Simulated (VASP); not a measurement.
# B2Ru in VASP: further runs, part 2 of 2

VASP 6.6.1. The steps go on from the part before.

## Step 4: Single point, PBE, collinear spin, ferromagnetic start

Contents of INCAR:

```
SYSTEM = B2Ru
ALGO     = Normal         ! electronic algorithm
EDIFF    = 1E-6           ! SCF threshold, eV
ENCUT    = 500            ! plane-wave cutoff, eV
GGA      = PE             ! functional
GGA_COMPAT= .False.      
ISIF     = 2              ! what is computed and relaxed
ISMEAR   = 0              ! smearing method
ISPIN    = 2              ! spin polarisation
LASPH    = .True.         ! aspherical terms in the spheres
LCHARG   = .True.         ! write CHGCAR
LELF     = .True.         ! ELF
LMAXMIX  = 4              ! l up to which the mixer works
LORBIT   = 11             ! projections on sites
LREAL    = .False.        ! projectors in reciprocal space
LVHAR    = .True.       
LWAVE    = .False.        ! write WAVECAR
MAGMOM   = 0 0 1          ! initial moments
NBANDS   = 21             ! bands
NELM     = 200            ! most SCF steps
PREC     = Accurate       ! precision mode
SIGMA    = 0.1            ! smearing width, eV
```

Contents of KPOINTS:

```
k-points
0
Gamma
  6 6 6
  0 0 0
```

Contents of POSCAR:

```
B2Ru
1.0
    2.8117140107      0.0000000000      0.0000000000
    0.0000000000      2.8117140107      0.0000000000
    0.0000000000      0.0000000000      3.4720299599
B Ru
2 1
Direct
    0.5000000000      0.0000000000      0.0000000000
    0.0000000000      0.5000000000      0.0000000000
    0.0000000000      0.0000000000      0.5000000000
```

Potentials or basis: VASP PAW PBE potentials, release 64 (B, Ru_pv).

Command:

```console
$ cat potpaw_PBE.64/B/POTCAR potpaw_PBE.64/Ru_pv/POTCAR > POTCAR
$ mpirun -np 1 vasp_std > vasp.out
```

OUTCAR:

```text
SYSTEM = B2Ru
   EDIFF = 1E-6
   ENCUT = 500
   GGA = PE
   ISIF = 2
   ISMEAR = 0
   ISPIN = 2
   LASPH = .True.
   LORBIT = 11
   LREAL = .False.
   NELM = 200
   PREC = Accurate

 ion  position               nearest neighbor table
   1  0.500  0.000  0.000-   2 1.99   2 1.99   2 1.99   2 1.99   3 2.23   3 2.23   3 2.23   3 2.23

   2  0.000  0.500  0.000-   1 1.99   1 1.99   1 1.99   1 1.99   3 2.23   3 2.23   3 2.23   3 2.23

   3  0.000  0.000  0.500-   1 2.23   2 2.23   1 2.23   2 2.23   2 2.23   2 2.23   1 2.23   1 2.23

  LATTYP: Found a simple tetragonal cell.
 ALAT       =     2.8117140107
 C/A-ratio  =     1.2348446345

[... 1378 lines left out ...]
  energy-cutoff  :      500.00
  volume of cell :       27.45
      direct lattice vectors                 reciprocal lattice vectors
     2.811714011  0.000000000  0.000000000     0.355654948  0.000000000  0.000000000
     0.000000000  2.811714011  0.000000000     0.000000000  0.355654948  0.000000000
     0.000000000  0.000000000  3.472029960     0.000000000  0.000000000  0.288015948

 POSITION                                       TOTAL-FORCE (eV/Angst)
 -----------------------------------------------------------------------------------
      1.40586      0.00000      0.00000         0.000000      0.000000      0.000000
      0.00000      1.40586      0.00000         0.000000      0.000000      0.000000
      0.00000      0.00000      1.73601         0.000000      0.000000      0.000000
 -----------------------------------------------------------------------------------
    total drift:                                0.000000     -0.000000      0.000000

  FREE ENERGIE OF THE ION-ELECTRON SYSTEM (eV)
  ---------------------------------------------------
  free  energy   TOTEN  =       -21.8304941903 eV

  energy  without entropy=      -21.8196857193  energy(sigma->0) =      -21.82508995

 total charge

# of ion       s       p       d       tot
------------------------------------------
    1        0.683   1.112   0.000   1.795
    2        0.683   1.112   0.000   1.795
    3        0.365   6.369   6.105  12.839
--------------------------------------------------
tot          1.732   8.592   6.105  16.429

 magnetization (x)

# of ion       s       p       d       tot
------------------------------------------
    1       -0.000  -0.000   0.000  -0.000
    2       -0.000  -0.000   0.000  -0.000
    3       -0.000  -0.000  -0.000  -0.000
--------------------------------------------------
tot         -0.000  -0.000  -0.000  -0.000
```

OSZICAR:

```text
N       E                     dE             d eps       ncg     rms          rms(c)
DAV:   1     0.144154482973E+03    0.14415E+03   -0.10445E+04  3360   0.908E+02
DAV:   2    -0.208493860247E+02   -0.16500E+03   -0.15919E+03  3827   0.292E+02
DAV:   3    -0.245633939193E+02   -0.37140E+01   -0.36889E+01  4061   0.443E+01
DAV:   4    -0.245778934806E+02   -0.14500E-01   -0.14491E-01  3729   0.297E+00
DAV:   5    -0.245779630929E+02   -0.69612E-04   -0.69573E-04  3661   0.195E-01    0.239E+01
DAV:   6    -0.236447501610E+02    0.93321E+00   -0.23963E+01  3627   0.341E+01    0.102E+01
DAV:   7    -0.218518613263E+02    0.17929E+01   -0.56114E+00  3546   0.188E+01    0.435E+00
DAV:   8    -0.218337866125E+02    0.18075E-01   -0.97175E-02  3559   0.194E+00    0.189E+00
DAV:   9    -0.218302735565E+02    0.35131E-02   -0.99935E-03  3705   0.724E-01    0.268E-01
DAV:  10    -0.218304745802E+02   -0.20102E-03   -0.63026E-04  3625   0.185E-01    0.109E-01
DAV:  11    -0.218304853418E+02   -0.10762E-04   -0.69146E-05  3785   0.663E-02    0.440E-02
DAV:  12    -0.218304938793E+02   -0.85375E-05   -0.95625E-06  3608   0.208E-02    0.115E-02
DAV:  13    -0.218304941903E+02   -0.31103E-06   -0.13012E-06  2998   0.841E-03
   1 F= -.21830494E+02 E0= -.21825090E+02  d E =-.108085E-01  mag=     0.0002
```

Wall time 38 s (1 thread of Intel Xeon 8481C, shared host); peak memory 0.18 GiB.

What came out:

| Quantity | Value |
| --- | --- |
| Free energy | -21.8305 eV |
| Pressure | -0.1 GPa |
| Band gap on the k mesh | zero (filled and empty bands overlap) |
| Net moment | 0.00 μB per cell |
| Valence electrons inside the program's atomic spheres | B 1.79; Ru 12.84 |

Caveat: the k points lie up to 0.37 Å⁻¹ apart, too coarse for converged energies and pressures of a metal.

## Step 5: Summary

| task | spin | cell | k mesh | gap on the mesh (eV) | pressure (GPa) |
| --- | --- | --- | --- | --- | --- |
| relaxation of cell and atoms | off | relaxed from a = 2.831, b = 2.831, c = 3.429 Å, 3 atoms, atomic positions A | 6 × 6 × 6 | none | 0.0 |
| single point | off | a = 2.831, b = 2.831, c = 3.429 Å, 3 atoms, atomic positions B | 6 × 6 × 4 | none | -0.2 |
| single point | collinear, ferromagnetic start | a = 2.812, b = 2.812, c = 3.472 Å, 3 atoms, atomic positions A | 6 × 6 × 6 | none | -0.1 |

Alike in all rows: level PBE; potentials or basis VASP PAW PBE potentials, release 64 (B, Ru_pv); cutoff (eV) 500; smearing gaussian 0.1 eV.

Caveats: all runs use coarse meshes.

Total energies depend on the potentials used, so only differences within one code and one set of settings carry meaning.
